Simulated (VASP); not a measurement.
Set up this calculation in VASP 6.6.1, as the native input.

| Property | Result |
| --- | --- |
| Task | single point |
| Functional | PBEsol |
| Potentials or basis | VASP PAW PBE potentials, release 64 (Y_sv, Au) |
| Cutoff | 520 eV |
| k mesh | 8 × 8 × 8 |
| Occupations | gaussian, width 0.05 eV |
| Spin | no spin polarisation |
| Dipole correction | no |
| Further INCAR settings | ALGO = Normal; EDIFF = 1e-06; NBANDS = 18 |

The structure of YAu lies in POSCAR:

```
YAu
1.0
    3.4985347834      0.0000000000      0.0000000000
    0.0000000000      3.4985347834      0.0000000000
    0.0000000000      0.0000000000      3.4985347834
Y Au
1 1
Direct
    0.0000000000      0.0000000000      0.0000000000
    0.5000000000      0.5000000000      0.5000000000
```

This cell differs from its parent crystal: volume scaled by 0.960.

These files were run (other wordings do the same):

INCAR

```
SYSTEM = YAu
PREC = Accurate
ENCUT = 520
EDIFF = 1E-6
ISMEAR = 0
SIGMA = 0.05
LREAL = .FALSE.
LASPH = .TRUE.
NELM = 80
ALGO = Normal
ISIF = 2
LWAVE = .FALSE.
LCHARG = .FALSE.
GGA = PS
NBANDS = 18
```

KPOINTS

```
regular mesh
0
G
  8 8 8
  0 0 0
```

Potentials or basis: VASP PAW PBE potentials, release 64 (Y_sv, Au).

Launch:

```console
$ cat potpaw_PBE.64/Y_sv/POTCAR potpaw_PBE.64/Au/POTCAR > POTCAR
$ mpirun -np 1 vasp_std > vasp.out
```

It gave:

- Pressure: 4.0 GPa
- Band gap on the k mesh: zero (band 11 reaches 7.65 eV, above the bottom of band 12 at 4.76 eV)

Caveat: the PAW data sets were made with another functional, which shifts forces and pressure a little; spin-orbit coupling is left out, which moves the levels of the heavy elements.

Run time: 17 s on 1 thread of Intel(R) Xeon(R) Platinum 8488C (Sapphire Rapids), with other jobs on the host, peak memory 0.19 GiB.
